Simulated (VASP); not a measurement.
These are LDA (Ceperley-Alder, Perdew-Zunger), VASP's LDA PAW potentials (set 64) (plane waves; VASP) values and carry that method's errors.

VASP ran on this input.

**KPOINTS**
```
Automatic mesh
0
Gamma
8 8 8
0 0 0
```

POSCAR:
```
KI
1
    0.0000000000     2.9552639769     2.9552639769
    2.9552639769     0.0000000000     2.9552639769
    2.9552639769     2.9552639769     0.0000000000
K I
1 1
Direct
  0.0000000000   0.0000000000   1.0000000000
  0.5000000000   0.5000000000   0.5000000000
```

INCAR:
```
SYSTEM = KI
PREC = Accurate; ENCUT = 500; LREAL = .False.
LASPH = .True.
EDIFF = 1E-6; NELM = 100; ALGO = Normal
LMAXMIX = 4
ISMEAR = 0; SIGMA = 0.05
IBRION = 2; NSW = 40; ISIF = 3
EDIFFG = -0.02; PSTRESS = 200
LWAVE = .False.; LCHARG = .False.
```

POTCAR, in this order: K_sv I (LDA.64 set). Program: vasp_std.

Output

### OUTCAR
```
 ion  position               nearest neighbor table
   1  0.000  0.000  0.000-   2 2.96   2 2.96   2 2.96   2 2.96   2 2.96   2 2.96
   2  0.500  0.500  0.500-   1 2.96   1 2.96   1 2.96   1 2.96   1 2.96   1 2.96
  LATTYP: Found a face centered cubic cell.
 ALAT       =     5.9105279538
 Subroutine PRICEL returns:
 Original cell was already a primitive cell.
 Subroutine GETGRP returns: Found 48 space group operations
The static configuration has the point symmetry O_h .
The dynamic configuration has the point symmetry O_h .
 Subroutine INISYM returns: Found 48 space group operations
 Subroutine IBZKPT returns following result:
 Found     29 irreducible k-points:

 Following reciprocal coordinates:
            Coordinates               Weight
  0.000000  0.000000  0.000000      1.000000
  0.125000  0.000000  0.000000      8.000000
  0.250000  0.000000  0.000000      8.000000
  0.375000  0.000000  0.000000      8.000000
  0.500000  0.000000  0.000000      4.000000
  0.125000  0.125000  0.000000      6.000000
  0.250000  0.125000  0.000000     24.000000
  0.375000  0.125000  0.000000     24.000000
  0.500000  0.125000  0.000000     24.000000
 -0.375000  0.125000  0.000000     24.000000
 -0.250000  0.125000  0.000000     24.000000
 -0.125000  0.125000  0.000000     12.000000
  0.250000  0.250000  0.000000      6.000000
  0.375000  0.250000  0.000000     24.000000
  0.500000  0.250000  0.000000     24.000000
 -0.375000  0.250000  0.000000     24.000000
 -0.250000  0.250000  0.000000     12.000000
  0.375000  0.375000  0.000000      6.000000
  0.500000  0.375000  0.000000     24.000000
 -0.375000  0.375000  0.000000     12.000000
  0.500000  0.500000  0.000000      3.000000
  0.375000  0.250000  0.125000     24.000000
  0.500000  0.250000  0.125000     48.000000
 -0.375000  0.250000  0.125000     24.000000
...
```

### OSZICAR
```
       N       E                     dE             d eps       ncg     rms          rms(c)
DAV:   1     0.103809608787E+03    0.10381E+03   -0.72285E+03   696   0.120E+03
DAV:   2     0.318305344238E+00   -0.10349E+03   -0.94313E+02   808   0.292E+02
DAV:   3    -0.487350657560E+01   -0.51918E+01   -0.51612E+01   920   0.561E+01
DAV:   4    -0.509983061215E+01   -0.22632E+00   -0.22606E+00  1160   0.120E+01
DAV:   5    -0.510256782867E+01   -0.27372E-02   -0.27368E-02   940   0.116E+00    0.113E+01
DAV:   6    -0.503222671189E+01    0.70341E-01   -0.81825E-02   856   0.205E+00    0.727E+00
DAV:   7    -0.502103667147E+01    0.11190E-01   -0.11332E-01   876   0.225E+00    0.508E-01
DAV:   8    -0.501809204763E+01    0.29446E-02   -0.21227E-02   868   0.134E+00    0.118E-01
DAV:   9    -0.501816700997E+01   -0.74962E-04   -0.93629E-04   900   0.242E-01    0.759E-02
DAV:  10    -0.501816867365E+01   -0.16637E-05   -0.83766E-05   940   0.956E-02    0.632E-02
DAV:  11    -0.501816417825E+01    0.44954E-05   -0.26383E-05   884   0.541E-02    0.962E-03
DAV:  12    -0.501816430074E+01   -0.12249E-06   -0.24019E-06   892   0.128E-02
   1 F= 0.14255793E+01 E0= 0.14255793E+01  d E =0.142558E+01
```

File OUTCAR:
```
------------------------ aborting loop because EDIFF is reached ----------------------------------------
  FORCE on cell =-STRESS in cart. coord.  units (eV):
  Direction    XX          YY          ZZ          XY          YZ          ZX
  --------------------------------------------------------------------------------------
  Total        6.4296615      6.4296615      6.4296615      0.0000000      0.0000000     -0.0000000
  in kB      199.5629243    199.5629243    199.5629243      0.0000000      0.0000000     -0.0000000
  external PRESSURE =      -0.4370757 kB  Pullay stress =     200.0000000 kB
  volume of cell :       51.62
      direct lattice vectors                 reciprocal lattice vectors
     0.000000000  2.955263977  2.955263977    -0.169189624  0.169189624  0.169189624
     2.955263977  0.000000000  2.955263977     0.169189624 -0.169189624  0.169189624
     2.955263977  2.955263977  0.000000000     0.169189624  0.169189624 -0.169189624
  FREE ENERGIE OF THE ION-ELECTRON SYSTEM (eV)
  ---------------------------------------------------
  free  energy   TOTEN  =        -5.0181643007 eV

  energy  without entropy=       -5.0181643007  energy(sigma->0) =       -5.01816430
  enthalpy is  TOTEN    =         1.4255792645 eV   P V=        6.4437435652

 reached required accuracy - stopping structural energy minimisation
```
(Selected blocks of OUTCAR.)

The compound is KI held in the rock salt structure, which is hypothetical at this pressure: real KI changes to the CsCl structure well below it. It was relaxed first under an external pressure of 20 GPa.
